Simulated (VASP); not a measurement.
Input:

```xyz
80
Lattice="9.1758 -4.8066 0.0004 9.1758 4.8066 0.0004 6.6576 0.0000 7.9357" Properties=species:S:1:pos:R:3 pbc="T T T"
Si    10.6661     0.0009     3.3606
Al     4.4016     0.0000     1.3968
Al     1.8507     0.0000     0.5873
Al     8.1180     0.0430     2.5439
Al    13.9828     0.0000     7.3488
Al     7.7305     0.0000     5.3647
Al     5.1795     0.0000     4.5552
Al    11.4318     0.0000     6.5393
Al    15.2419     2.4033     3.3812
Al     8.9896     2.4033     1.3970
Al     6.4386     2.4033     0.5875
Al    12.6909     2.4033     2.5716
Al    18.5707     2.4033     7.3490
Al    12.3184     2.4033     5.3649
Al     9.8060     2.3644     4.5757
Al    16.0198     2.4033     6.5395
Al    15.2419    -2.4033     3.3812
Al     8.9896    -2.4033     1.3970
Al     6.4386    -2.4033     0.5875
Al    12.6909    -2.4033     2.5716
Al    18.5707    -2.4033     7.3490
Al    12.3184    -2.4033     5.3649
Al     9.7564    -2.3677     4.5160
Al    16.0198    -2.4033     6.5395
Al    19.8298     0.0000     3.3814
Al    13.5775     0.0000     1.3972
Al    11.0257    -0.0496     0.6178
Al    17.2789     0.0000     2.5718
Al    23.1586     0.0000     7.3492
Al    16.9063     0.0000     5.3651
Al    14.3554     0.0000     4.5556
Al    20.6077     0.0000     6.5397
O      4.7906    -0.9325     2.9760
O      5.1759     1.6679     1.7619
O      7.7141     0.9325     0.9923
O      6.8403     0.7354     3.7458
O      7.3288    -1.6679     2.2064
O      5.6644    -0.7354     0.2224
O      8.1194    -0.9325     6.9438
O      8.5047     1.6679     5.7297
O     11.0912     0.9497     4.9726
O     10.1691     0.7354     7.7137
O     10.6576    -1.6679     6.1742
O      9.0391    -0.6968     4.1948
O      9.3652     1.4282     2.9800
O      9.7638     4.0712     1.7621
O     12.3020     3.3358     0.9925
O     11.4282     3.1387     3.7460
O     11.9076     0.7832     2.1907
O     10.2523     1.6679     0.2227
O     12.7073     1.4708     6.9440
O     13.0926     4.0712     5.7299
O     15.6308     3.3358     4.9603
O     14.7570     3.1387     7.7139
O     15.2456     0.7354     6.1744
O     13.5811     1.6679     4.1905
O      9.3785    -3.3358     2.9762
O      9.7970    -0.7507     1.7370
O     12.3020    -1.4708     0.9925
O     11.4312    -1.6434     3.7130
O     11.9167    -4.0712     2.2066
O     10.2523    -3.1387     0.2227
O     12.7073    -3.3358     6.9440
O     13.0926    -0.7354     5.7299
O     15.6308    -1.4708     4.9603
O     14.7570    -1.6679     7.7139
O     15.2456    -4.0712     6.1744
O     13.5811    -3.1387     4.1905
O     13.9664    -0.9325     2.9764
O     14.3517     1.6679     1.7623
O     16.8899     0.9325     0.9927
O     16.0161     0.7354     3.7462
O     16.5047    -1.6679     2.2068
O     14.8402    -0.7354     0.2229
O     17.2952    -0.9325     6.9443
O     17.6805     1.6679     5.7302
O     20.2188     0.9325     4.9605
O     19.3449     0.7354     7.7141
O     19.8335    -1.6679     6.1746
O     18.1691    -0.7354     4.1907
```
Cell charge -2.

Method: PBE GGA, VASP's PBE PAW potentials (set 64) (plane waves; VASP 6.6.1). Numerical set-up: PREC = Normal, LREAL = Auto, ISYM = 0, NELECT = 387.0, EDIFF = 1E-5, 400 eV cut-off, 1×1×1 Γ-centred mesh, Gaussian smearing of 0.050 eV, potentials Si Al O. Starting moments (MAGMOM): 80*0.0125. The cell's moment is fixed (NUPDOWN = 1).

The cell is charged, with a uniform compensating background. The supercell is sampled at Γ alone, which is coarse: total energies, pressure and levels can be off, energies of defects by several tenths of an eV.

### Question
The ions are relaxed. Give the cell that the relaxation ends in.

### Answer

```xyz
80
Lattice="9.1758 -4.8066 0.0004 9.1758 4.8066 0.0004 6.6576 0.0000 7.9357" Properties=species:S:1:pos:R:3 pbc="T T T"
Si    10.9177    -0.0087     3.4581
Al     4.4046    -0.0005     1.3964
Al     1.8506     0.0014     0.5855
Al     8.2021     0.0025     2.6026
Al    13.9969     0.0164     7.3640
Al     7.7224    -0.0054     5.3691
Al     5.1899    -0.0136     4.5543
Al    11.4342    -0.0036     6.5814
Al    15.2652     2.4068     3.3674
Al     8.9837     2.4139     1.3947
Al     6.4453     2.4096     0.6026
Al    12.7100     2.4392     2.5610
Al    18.5789     2.4001     7.3407
Al    12.3136     2.4130     5.4013
Al     9.7485     2.3965     4.5511
Al    16.0153     2.3999     6.5399
Al    15.2578    -2.4194     3.3920
Al     8.9874    -2.4060     1.3856
Al     6.4526    -2.3929     0.5785
Al    12.7155    -2.4360     2.5490
Al    18.5777    -2.3929     7.3481
Al    12.3283    -2.4372     5.3558
Al     9.7479    -2.4059     4.5429
Al    16.0185    -2.4035     6.5325
Al    19.8321    -0.0060     3.3893
Al    13.5947     0.0272     1.3715
Al    11.0088     0.0076     0.5793
Al    17.2752     0.0054     2.5703
Al    23.1629     0.0009     7.3491
Al    16.9074    -0.0001     5.3628
Al    14.3375     0.0010     4.5483
Al    20.6031     0.0024     6.5349
O      4.7924    -0.9307     2.9705
O      5.1768     1.6631     1.7617
O      7.7136     0.9406     1.0027
O      6.8407     0.7219     3.7461
O      7.3354    -1.6604     2.1928
O      5.6639    -0.7315     0.2245
O      8.1182    -0.9285     6.9460
O      8.4912     1.6692     5.7360
O     11.0166     1.0589     5.1704
O     10.1700     0.7476     7.7369
O     10.6548    -1.6601     6.1634
O      8.8758    -0.8204     4.2209
O      9.2653     1.5726     2.9815
O      9.7647     4.0740     1.7549
O     12.3162     3.3482     0.9736
O     11.4236     3.1292     3.7399
O     12.0163     0.8455     2.0174
O     10.2446     1.6781     0.2118
O     12.7442     1.4835     6.9770
O     13.0961     4.0702     5.7303
O     15.5861     3.3138     4.9708
O     14.7643     3.1503     7.7166
O     15.2412     0.7330     6.1731
O     13.5532     1.6606     4.1850
O      9.3700    -3.3451     2.9668
O      9.7037    -0.7495     1.6330
O     12.2958    -1.4683     0.9966
O     11.4612    -1.8972     3.7559
O     11.9241    -4.0957     2.2080
O     10.2519    -3.1430     0.2221
O     12.7128    -3.3346     6.9406
O     13.0695    -0.7346     5.7112
O     15.6276    -1.4705     4.9540
O     14.7312    -1.6759     7.6711
O     15.2499    -4.0772     6.1828
O     13.6207    -3.1605     4.2009
O     13.9396    -0.9239     2.9707
O     14.3993     1.6805     1.7542
O     16.9005     0.9300     0.9837
O     16.0119     0.7394     3.7447
O     16.4641    -1.6334     2.2000
O     14.8455    -0.7314     0.2231
O     17.2897    -0.9287     6.9332
O     17.6726     1.6604     5.7273
O     20.2071     0.8851     4.9762
O     19.3570     0.7438     7.6561
O     19.8177    -1.6188     6.2027
O     18.1603    -0.7307     4.1922
```
Cell charge -2. The cell ends with 1.00 μB, on the first 30 sites 0.03 0.01 0.01 0.01 0.01 0.01 0.01 0.01 0.01 0.01 0.01 0.01 0.01 0.01 0.01 0.01 0.01 0.01 0.01 0.01 0.01 0.01 0.01 0.01 0.01 0.01 0.01 0.01 0.01 0.01 μB.

### Question
How much energy does the relaxation gain?

### Answer
The energy (σ→0) changes by -18.3 meV/atom, in 18 ionic steps.

The cell is a supercell with a defect, built from Al2O3 (corundum): Si_Al, charge -2. The moment is spread thinly over the whole cell: the unpaired electron sits in a conduction-band state and isn't bound to the defect, so this is no true localised -2 state of Si_Al.
